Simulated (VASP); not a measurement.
A cell of HgS (zinc blende) near equilibrium:

```
CELL_PARAMETERS angstrom
      0.00000     2.99978     2.99978
      2.99978     0.00000     2.99978
      2.99978     2.99978     0.00000
ATOMIC_POSITIONS crystal
  Hg 0.00000 0.00000 0.00000
  S  0.25000 0.25000 0.25000
```

Method: PBE GGA, VASP's PBE PAW potentials (set 64) (plane waves; VASP).

```csv
run,ΔE (meV/atom),σxx,σyy,σzz,"largest shear component, with its sign (GPa)"
as it is,0.0,0.10,0.10,0.10,0.00
after one change,9.1,2.10,2.10,2.63,0.00
```
Stress is in GPa, positive when the cell is compressed.

Q: Name the change that produced these shifts.
(A) uniaxial strain of -4.0 % along z
(B) biaxial strain of -4.0 % in the yz plane
(C) isotropic strain of +1.0 %

A: A, uniaxial strain of -4.0 % along z

The compound is HgS in the zinc blende structure, metacinnabar; cinnabar is the stable form.
